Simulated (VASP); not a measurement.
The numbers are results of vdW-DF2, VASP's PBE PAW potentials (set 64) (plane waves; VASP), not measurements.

The input files of a VASP run:

INCAR:
```
EDIFF = 1E-6   # SCF stop (eV)
LWAVE = F
ENCUT = 520
SIGMA = 0.1   # width (eV)
SYSTEM = AlB2
EDIFFG = -0.02
LCHARG = F
ZAB_VDW = -1.8867
AGGAC = 0.0
ISIF = 3   # ions, shape and volume
NELM = 100
GGA = ML
ISMEAR = 1
LUSE_VDW = T
IBRION = 2
LASPH = T
ALGO = Normal
PREC = Accurate
LREAL = F   # projection in real space or not
NSW = 60   # most ionic steps
```

File KPOINTS:
```
Regular mesh
0
G
  11 11 8
0 0 0
```

### POSCAR
```
AlB2
1.0
  1.5079698503  -2.6118799291   0.0000000000
  1.5079698503   2.6118799291   0.0000000000
  0.0000000000   0.0000000000   3.3431204060
Al B
1 2
Cartesian
  0.0000000000   0.0000000000   3.3431204060
  1.5079698503   0.8706283843   1.6715602030
  1.5079698503  -0.8706283843   1.6715602030
```

POTCAR, in this order: Al B (PBE.64 set). Program: vasp_std.

The run wrote:

File OSZICAR:
```
       N       E                     dE             d eps       ncg     rms          rms(c)
DAV:   1     0.120801847325E+02    0.12080E+02   -0.39068E+03  1312   0.872E+02
DAV:   2    -0.140821630887E+02   -0.26162E+02   -0.25330E+02  1864   0.125E+02
DAV:   3    -0.144459696927E+02   -0.36381E+00   -0.36303E+00  1696   0.176E+01
DAV:   4    -0.144471354983E+02   -0.11658E-02   -0.11659E-02  2048   0.855E-01
DAV:   5    -0.144471369353E+02   -0.14369E-05   -0.14372E-05  1792   0.171E-02    0.566E+00
DAV:   6    -0.127525715190E+02    0.16946E+01   -0.40248E+00  1512   0.119E+01    0.251E+00
DAV:   7    -0.125636102597E+02    0.18896E+00   -0.11908E+00  1728   0.659E+00    0.939E-01
DAV:   8    -0.125755188616E+02   -0.11909E-01   -0.30473E-02  1472   0.196E+00    0.175E-01
DAV:   9    -0.125767122311E+02   -0.11934E-02   -0.31345E-03  2024   0.516E-01    0.886E-02
DAV:  10    -0.125768822000E+02   -0.16997E-03   -0.29698E-04  1504   0.188E-01    0.151E-02
DAV:  11    -0.125769028288E+02   -0.20629E-04   -0.44994E-05  1752   0.732E-02    0.562E-03
DAV:  12    -0.125769050984E+02   -0.22696E-05   -0.69797E-06  1488   0.327E-02    0.734E-04
DAV:  13    -0.125769050796E+02    0.18858E-07   -0.53264E-08   984   0.201E-03
   1 F= -.12576905E+02 E0= -.12576796E+02  d E =-.125769E+02
```

OUTCAR:
```
------------------------ aborting loop because EDIFF is reached ----------------------------------------
  FORCE on cell =-STRESS in cart. coord.  units (eV):
  Direction    XX          YY          ZZ          XY          YZ          ZX
  --------------------------------------------------------------------------------------
  Total       -0.0285852     -0.0285852     -0.0312909      0.0000000      0.0000000     -0.0000000
  in kB       -1.7390977     -1.7390971     -1.9037080      0.0000000      0.0000000     -0.0000000
  external PRESSURE =      -1.7939676 kB  Pullay stress =       0.0000000 kB
  volume of cell :       26.33
      direct lattice vectors                 reciprocal lattice vectors
     1.507969850 -2.611879929  0.000000000     0.331571616 -0.191432996  0.000000000
     1.507969850  2.611879929  0.000000000     0.331571616  0.191432996  0.000000000
     0.000000000  0.000000000  3.343120406     0.000000000  0.000000000  0.299121742
 POSITION                                       TOTAL-FORCE (eV/Angst)
 -----------------------------------------------------------------------------------
      0.00000      0.00000      0.00000         0.000000     -0.000000      0.000000
      1.50797      0.87063      1.67156        -0.000000     -0.000000      0.000000
      1.50797     -0.87063      1.67156         0.000000      0.000000      0.000000
 -----------------------------------------------------------------------------------
    total drift:                                0.000000     -0.000000      0.000000
  FREE ENERGIE OF THE ION-ELECTRON SYSTEM (eV)
  ---------------------------------------------------
  free  energy   TOTEN  =       -12.5769050796 eV

  energy  without entropy=      -12.5765773820  energy(sigma->0) =      -12.57679585

 reached required accuracy - stopping structural energy minimisation
```
(Selected blocks of OUTCAR.)

The compound is AlB2 in the AlB2 type structure. It was relaxed first. The start is the result of an earlier pass. The electron count is odd and the run is not spin-polarised, which forces a metal.
